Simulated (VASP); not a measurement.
Given:

```
CELL_PARAMETERS angstrom
      0.00000     2.27460     2.27460
      2.27460     0.00000     2.27460
      2.27460     2.27460     0.00000
ATOMIC_POSITIONS crystal
  Ta 0.00000 0.00000 0.00000
  C  0.50000 0.50000 0.50000
```

Level of theory: PBE GGA, VASP's PBE PAW potentials (set 64) (plane waves; VASP). Run with 520 eV cut-off, 12×12×12 Γ-centred mesh, first-order Methfessel-Paxton smearing of 0.10 eV, potentials Ta_pv C.

Give the stress tensor in GPa (positive for a compressed cell).

```
-13.74    0.00    0.00
  0.00  -13.74    0.00
  0.00    0.00  -13.74
```
The pressure is its mean diagonal, -13.74 GPa.

The compound is TaC in the rock salt structure. The cell was not relaxed at this level. The electron count is odd and the run is not spin-polarised, which forces a metal.
